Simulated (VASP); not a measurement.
All values below come from r2SCAN meta-GGA, VASP's PBE PAW potentials (set 64) (plane waves; VASP).

VASP input:

KPOINTS:
```
Automatic mesh
0
Gamma
10 10 6
0 0 0
```

File KPOINTS_OPT:
```
k-points along high-symmetry lines
6
Line-mode
Reciprocal
  0.000000   0.000000   0.000000 ! GAMMA
 -0.000000   0.500000   0.000000 ! M

 -0.000000   0.500000   0.000000 ! M
 -0.333333   0.666667   0.000000 ! K

 -0.333333   0.666667   0.000000 ! K
  0.000000   0.000000   0.000000 ! GAMMA

  0.000000   0.000000   0.000000 ! GAMMA
  0.000000   0.000000   0.500000 ! A

  0.000000   0.000000   0.500000 ! A
 -0.000000   0.500000   0.500000 ! L

 -0.000000   0.500000   0.500000 ! L
 -0.333333   0.666667   0.500000 ! H

 -0.333333   0.666667   0.500000 ! H
  0.000000   0.000000   0.500000 ! A

 -0.000000   0.500000   0.500000 ! L
 -0.000000   0.500000   0.000000 ! M

 -0.333333   0.666667   0.500000 ! H
 -0.333333   0.666667   0.000000 ! K
```

**POSCAR**
```
MnSb
1
    2.0709208377    -3.5869401914    -0.0000000000
    2.0709208377     3.5869401914     0.0000000000
    0.0000000000     0.0000000000     5.7325176058
Mn Sb
2 2
Direct
  1.0000000000   1.0000000000   0.5000000000
  1.0000000000   1.0000000000   0.0000000000
  0.3333330000   0.6666670000   0.2500000000
  0.6666670000   0.3333330000   0.7500000000
```

INCAR:
```
! general
SYSTEM   =  MnSb
PREC     =  Accurate
ENCUT    =  400   ! plane-wave cut-off (eV)
LREAL    =  .FALSE.   ! projection in real space or not
LASPH    =  .TRUE.   ! aspherical one-centre terms

! electronic loop
EDIFF    =  1E-7   ! SCF stop (eV)
NELM     =  100
ALGO     =  Normal   ! blocked Davidson
LMAXMIX  =  4   ! l cut-off of mixed one-centre charges
LMIXTAU  =  .TRUE.

! smearing
ISMEAR   =  -5

! functional
METAGGA  =  R2SCAN

! spin
ISPIN    =  2
MAGMOM   =  3.8 3.8 -0.2 -0.2

! ions
ISIF     =  2

! output
LWAVE    =  .FALSE.
LCHARG   =  .FALSE.
LORBIT   =  11   ! lm-projected
NEDOS    =  601   ! DOS grid

! other
LEFG     =  .TRUE.
```

POTCAR, in this order: Mn_pv Sb (PBE.64 set). Program: vasp_std.

Unless said otherwise, spin-orbit coupling is left out, though it shifts the bands of the heavy elements here.

**Question.** Estimate the energy per atom (σ→0), cell moment, band gap (over mesh and band path).

**Answer.** 
The energy per atom (σ→0) comes out as -20.497 eV/atom. The cell moment is 7.39 μB and the band gap (over mesh and band path) is none (metal, semimetal or under 0.01 eV).

**OSZICAR**
```
...
DAV:  15    -0.819865812627E+02   -0.10661E-04   -0.72542E-05  5990   0.570E-02    0.274E-02
DAV:  16    -0.819866088591E+02   -0.27596E-04   -0.53678E-06  6408   0.215E-02    0.162E-02
DAV:  17    -0.819866222515E+02   -0.13392E-04   -0.63545E-06  6078   0.183E-02    0.225E-03
DAV:  18    -0.819866301459E+02   -0.78944E-05   -0.96473E-07  6196   0.703E-03    0.145E-03
DAV:  19    -0.819866289881E+02    0.11578E-05   -0.45598E-08  3126   0.154E-03    0.590E-04
DAV:  20    -0.819866289815E+02    0.66048E-08   -0.14868E-08  3004   0.878E-04
   1 F= -.81986629E+02 E0= -.81986629E+02  d E =0.000000E+00  mag=     7.3883
       N       E                     dE             ncg
```

The compound is MnSb in the NiAs type structure. It was relaxed first.
